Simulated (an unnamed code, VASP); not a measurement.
# Cross-check of HfO2 between VASP and the unnamed code

Wanted: the spread between two codes on one cell, functional and k mesh. The cell is taken from a series of runs on this material, whose earlier steps may have relaxed, scaled, displaced or heated it; both programs get it as it stands.

Calculated with the unnamed code; plane waves, with VASP 6.6.1 beside it; PBE.

## (1) Set-up

The cell holds 3 atoms: 1 Hf and 2 O. Cell: a = 3.087 Å, b = 3.087 Å, c = 28.700 Å, α = 90.0°, β = 90.0°, γ = 120.0°. Vacuum lies along c.

## (2) the unnamed code: zone-centre phonons, PBE, pair 1

The unnamed code runs on its PAW soft_1 files.

Second derivatives magnify differences that forces hide, and they need a tight electronic threshold.

Contents of input.yaml:

```yaml
crystal:
  lattice:
    - [3.0869636377, 0.0, 0.0]
    - [-1.5434818188, 2.6733889308, 0.0]
    - [0.0, 0.0, 28.7]
  atoms:
    - { symbol: Hf, position: [0.3333333333, 0.6666666667, 0.3484320557] }
    - { symbol: O, position: [0.6666666667, 0.3333333333, 0.3892067657] }
    - { symbol: O, position: [0.6666666667, 0.3333333333, 0.3076573458] }
  periodic: [true, true, false]
kpoints:
  mp_grid: { grid: [12, 12, 1] }
hamiltonian:
  xc: pbe
  pseudopotentials: { kind: paw, paw: { folder: soft_1 } }
scf:
  occupations: { method: fixed }
output:
  eigenvalues: true
phonons:
  method: dfpt
```

Started as:

```console
dft run input.yaml --threads 4 --pin off --max-ram 16384MiB --backend cpu --events-out ev --progress --plain --runs-dir out
```

Numbers of over 12 decimals in the logs are rounded to 6 here.

Output:

```text
Warning: crystal.symmetry: narrowed to the stabiliser of the run's FFT grids — unitary ops 12 → 6. A phonons.method: dfpt run fills in the rows of the dynamical matrix that it does not solve by its symmetry operations, which is exact only for operations that map its FFT grids onto themselves: filled in by any other, the frequencies could depend on the order in which like atoms are typed, or, by more than the grids' own error, on where the crystal sits among the grids' points. Excluded: 6 operations. The run can therefore solve more perturbations, solve them on more k-points, or both, and cost more. [rest of the remark cut]
Engine: dft, aarch64-unknown-linux-gnu
Pseudopotentials: kind: paw
Pseudopotential: Hf, paw, valence charge 26, recommended cutoff 420 eV (normal), soft_1/Hf.paw
Pseudopotential: O, paw, valence charge 6, recommended cutoff 420 eV (normal), soft_1/O.paw
Functional definition: PBE
  parameter kappa = 0.804
  parameter beta = 0.066725
  exchange = pbe_x(kappa = kappa, mu = beta*pi^2/3)
  correlation = pbe_c(beta = beta)
Crystal: 3 atoms, lattice volume = 236.851 Å³
Basis set: ecut = 420 eV, 4607 PW (Γ), exchange–correlation on 48×48×384 points (8 copies of the dense FFT grid, shifted against one another)
Bands: 23, of which v1, the nominal top of the filled ones, is band 19 counted from 1 (18 counted from 0)
Symmetry: 12 space group operations
k-points: 43 of 144 (irreducible under 2 space group operations, time reversal used)
Non-local potential: Hf, projectors of the file, l = 0: 3, l = 1: 2, l = 2: 2, l = 3: 3
Non-local potential: O, projectors of the file, l = 0: 2, l = 1: 2, l = 2: 1
PAW form: soft (Blöchl's): semilocal exchange-correlation on the pseudo side does not see the compensation charge
PAW one-centre angular grid: Hf, 590 points (default); XC on 64 Gauss nodes
PAW one-centre angular grid: O, 110 points (default); XC on 64 Gauss nodes
Initial density: superposition of atomic densities (neutral atoms: chi_scale 0, normalization atom)
Initial wavefunctions: pseudopotential atomic-orbital guess
Functional: x = pbe(κ = 0.804, μ = 0.219515), c = pbe(β = 0.066725)
SCF iter   1: F=—  HF=-16864.116328 eV  |F-HF|=—  |Δ(HF+E_count)|=         —  Δρ=7.54e-2  dr2=1.53e1  ethr=3.10e-3  ⟨swp⟩=7.2  Hψ=5513  notcnv=0  defer=69
preconditioner: auto → Resta (q_TF=auto, 2.011 Å⁻¹)  ε∞=1.7  [insulator: Δε(μ)=5.428 eV  Ē_g=17.791 eV  n_scr=18 (ndim 8)  ℏωp=14.5 eV  f_vac=0.806  ε∞_Penn≈1.7  vacuum switching on, ρ_ref=2.3e-2 e/Å³]
SCF iter   2: F=—  HF=-16861.458897 eV  |F-HF|=—  |Δ(HF+E_count)|=    2.66e0  Δρ=5.70e-2  dr2=5.99e0  ethr=3.10e-3  ⟨swp⟩=5.4  Hψ=3762  notcnv=0  defer=53
SCF iter   3: F=—  HF=-16860.246823 eV  |F-HF|=—  |Δ(HF+E_count)|=    1.21e0  Δρ=1.23e-2  dr2=3.04e-1  ethr=3.10e-3  ⟨swp⟩=4.2  Hψ=2938  notcnv=0  defer=75
SCF iter   4: F=—  HF=-16860.217930 eV  |F-HF|=—  |Δ(HF+E_count)|=   2.89e-2  Δρ=4.81e-3  dr2=6.85e-2  ethr=8.00e-4  ⟨swp⟩=3.7  Hψ=2632  notcnv=0  defer=85
SCF iter   5: F=—  HF=-16860.197007 eV  |F-HF|=—  |Δ(HF+E_count)|=   2.09e-2  Δρ=1.72e-3  dr2=1.19e-2  ethr=1.80e-4  ⟨swp⟩=3.1  Hψ=2261  notcnv=0  defer=86
SCF iter   6: F=—  HF=-16860.194603 eV  |F-HF|=—  |Δ(HF+E_count)|=   2.40e-3  Δρ=3.96e-4  dr2=3.51e-4  ethr=3.13e-5  ⟨swp⟩=3.3  Hψ=2105  notcnv=0  defer=86
SCF iter   7: F=—  HF=-16860.194564 eV  |F-HF|=—  |Δ(HF+E_count)|=   3.91e-5  Δρ=1.12e-4  dr2=2.20e-5  ethr=9.25e-7  ⟨swp⟩=3.7  Hψ=2613  notcnv=0  defer=86
SCF iter   8: F=—  HF=-16860.194580 eV  |F-HF|=—  |Δ(HF+E_count)|=   1.57e-5  Δρ=3.89e-5  dr2=3.85e-6  ethr=5.78e-8  ⟨swp⟩=3.1  Hψ=2297  notcnv=0  defer=86
SCF iter   9: F=—  HF=-16860.194667 eV  |F-HF|=—  |Δ(HF+E_count)|=   8.71e-5  Δρ=6.50e-6  dr2=7.88e-8  ethr=1.01e-8  ⟨swp⟩=3.8  Hψ=2374  notcnv=0  defer=86
SCF iter  10: F=—  HF=-16860.194667 eV  |F-HF|=—  |Δ(HF+E_count)|=   2.27e-8  Δρ=6.70e-7  dr2=1.18e-9  ethr=2.07e-10  ⟨swp⟩=3.6  Hψ=2295  notcnv=0  defer=86
SCF iter  11: F=-16860.194667 eV  HF=-16860.194667 eV  |F-HF|=1.09e-11  |Δ(HF+E_count)|=  4.66e-10  Δρ=1.92e-7  dr2=6.27e-11  ethr=1.00e-12  ⟨swp⟩=20.0  Hψ=11072  notcnv=0
SCF 1 converged in 11 iterations: F = -16860.194667 eV  dr2 = 6.27e-11
  greatest PAW one-centre occupation: 0.999 electrons in one spin orbital (limit 2), on the Hf atom at site 0 (counted from 0), in its partial waves of l = 0
DFPT response loops at Γ: preconditioner auto → none (the input reference at scf.mixing.eps_inf says where Resta's filter doesn't serve); β = 0.50; Broyden in place of MSR1
SCF converged after 11 iterations
Free energy (F): -16860.194667 eV
Harris-Foulkes:  -16860.194667 eV  (|F-HF|=1.09e-11)
Internal energy: -16860.194667 eV  (E = F + TS)
E sigma→0 (E₀):  -16860.194667 eV
Fermi energy:    -8.255536 eV
--- Per-component energies (eV) ---
  E_band       = -859.252031
  E_kinetic    = 743.174961
  E_local      = -106037.808608  (includes V_loc(G=0)·N_el)
  E_nonlocal   = 167.418359
  E_hartree    = 52427.260379
  E_xc         = -409.629602
  E_vxc        = -437.345688  (∫ρ·V_xc dr)
  E_paw        = -8024.483143  (= ΣΔE_a)
  E_vpaw       = -149.212040  (= ΣTr[D̂ρ^β])
  E_aug_tail   = 0.001565  (compensation charges beyond the density's cutoff)
  E_ewald      = 44273.871423
  E_smearing   = -0.000000  (= −TS)
  E_closure    = -0.000000  (closes the sum)
  Σ components = -16860.194667   (vs F -16860.194667, Δ=0.00e0)
--- Band table (eV; the first three rows and the last of 43) ---
  k-point 0: bands = [... 15 lower, -11.2739, -9.9093, -9.9093, -8.4704, -4.5347, -2.7590, -2.0562, -2.0562]
  k-point 1: bands = [... 15 lower, -11.1679, -10.0239, -10.0023, -8.4063, -4.4455, -2.8754, -2.0125, -1.7450]
  k-point 2: bands = [... 15 lower, -10.8794, -10.2884, -10.2425, -8.3113, -4.8124, -2.1847, -1.9010, -1.8641]
  k-point 42: bands = [... 15 lower, -11.2114, -10.1874, -9.9572, -8.3771, -6.1512, -2.2568, -0.9455, -0.0591]
--- Phonons (Γ-DFPT): 6 representative perturbations + reference, on 43 of 144 k-points (Σ response iterations 27) ---
  ASR residual: 9.332e-5 → 0.000e0 eV/Å²; symmetrization residual: 9.980e-6 eV/Å²
  The last average, over the group as it would stand without the narrowing to the FFT grids, took up to 3.831e-6 eV/Å² of the zone centre's force constants
  ASR residual per site (eV/Å²): 9.33e-5 6.74e-5 7.03e-5
  Γ frequencies (cm⁻¹): -148.79 -148.79 0.00 0.00 0.00 376.19 376.19 552.55 684.01
  non-analytic LO–TO correction: not included (Born effective charges unavailable; polar crystals: no LO–TO splitting at Γ)
```

Wall time 47 s (4 threads of Arm Neoverse V2, shared host); peak memory 1.1 GiB.

(Part 1 of 3 ends here.)

[Lines on the potential files, build, host, timing and source positions are cut from VASP's logs without a mark.]

[Logs are printed without paths, hosts, clocks, repeated set-up lines and the standing remarks that a program may print on its own settings, such as how far it seeks lower states.]

[Hosts, paths, dates, database ids (printed as entryN), source tags and the programs' standing remarks are cut or masked in the printed files.]

[VASP runs that did not converge can be left out without a line of their own.]
